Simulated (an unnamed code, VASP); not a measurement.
TePtS: VASP beside the unnamed code

Contents of INCAR:

```
  ALGO = Fast
  DIPOL = 0.5 0.5 0.386
  EDIFF = 1E-6
  ENCUT = 520
  GGA = PE
  IDIPOL = 3
  ISIF = 2
  ISMEAR = 0
  IVDW = 12
  LASPH = True
  LCHARG = False
  LDIPOL = True
  LREAL = False
  LWAVE = False
  NBANDS = 31
  NELM = 100
  PREC = Accurate
  SIGMA = 0.05
```

Contents of KPOINTS:

```
k-points
0
Gamma
  9 9 1
```

Contents of POSCAR:

```
TePtS
1.0
    3.7641803022      0.0000000000      0.0000000000
   -1.8820901511      3.2598757661      0.0000000000
    0.0000000000      0.0000000000     22.8243714667
Pt S Te
2 2 2
Direct
    0.0000000000      0.0000000000      0.2611779370
    0.0000000000      0.1666666667      0.5105572888
    0.3333333333      0.6666666667      0.3137955297
    0.3333333333      0.8333333333      0.4579396961
    0.6666666667      0.3333333333      0.1971576745
    0.6666666667      0.5000000000      0.5745775513
```

Input for the unnamed code:

```yaml
crystal:
  lattice:
    - [3.7641803022, 0.0, 0.0]
    - [-1.8820901511, 3.2598757661, 0.0]
    - [0.0, 0.0, 22.8243714667]
  atoms:
    - { symbol: Pt, position: [0.0, 0.0, 0.261177937] }
    - { symbol: S, position: [0.3333333333, 0.6666666667, 0.3137955297] }
    - { symbol: Te, position: [0.6666666667, 0.3333333333, 0.1971576745] }
    - { symbol: Pt, position: [0.0, 0.1666666667, 0.5105572888] }
    - { symbol: S, position: [0.3333333333, 0.8333333333, 0.4579396961] }
    - { symbol: Te, position: [0.6666666667, 0.5, 0.5745775513] }
basis:
  ecutwfc: 420
kpoints:
  mp_grid: { grid: [9, 9, 1] }
hamiltonian:
  xc: pbe
  dispersion: d3bj
scf:
  occupations: { method: gaussian, width: 0.05 }
output:
  forces: true
  eigenvalues: true
efield:
  axis: 3
  dipole_correction: true
  ramp_width: 0.04
```

Alike in both runs: task single point; functional PBE; dispersion D3(BJ); k mesh 9 × 9 × 1; occupations gaussian, width 0.05 eV; no spin polarisation.

```csv
,VASP,unnamed code
version,VASP 6.6.1,unnamed code
potentials or method,"VASP PAW PBE potentials, release 64 (Pt, S, Te)","scalar-relativistic, plane waves, PAW"
plane-wave cutoff (eV),520,420
valence electrons in the cell,44,80
```

|  | VASP | unnamed code | unnamed code less VASP |
| --- | --- | --- | --- |
| gap on the k mesh at the Fermi level (eV) | 0.19 | 0.19 | -0.008 |
| least direct gap on the mesh (eV) | 0.75 | 0.75 | -0.004 |
| rms of the force components (eV/Å) | 0.042 | 0.037 | -0.0048 |

The two sets of potentials don't hold the same shells in valence.

Caveats: spin-orbit coupling is left out, which moves the levels of the heavy elements.

How long it took:

|  | VASP | unnamed code |
| --- | --- | --- |
| wall time | not given | 63 s |
| run on | 1 core | 1 thread |
| processor | AMD EPYC 7R13 (Zen 3) | Arm Neoverse V1 |
| launch command | `mpirun -np 1 vasp_std > vasp.out` | `dft run input.yaml --threads 1 --pin off --max-ram 3072MiB --backend cpu --events-out ev --progress --plain --runs-dir out` |

Each run was timed once on a shared host, so it is rough. A time includes anything else that the run computed. The unnamed code was a development build. These times show the scale of the cost.
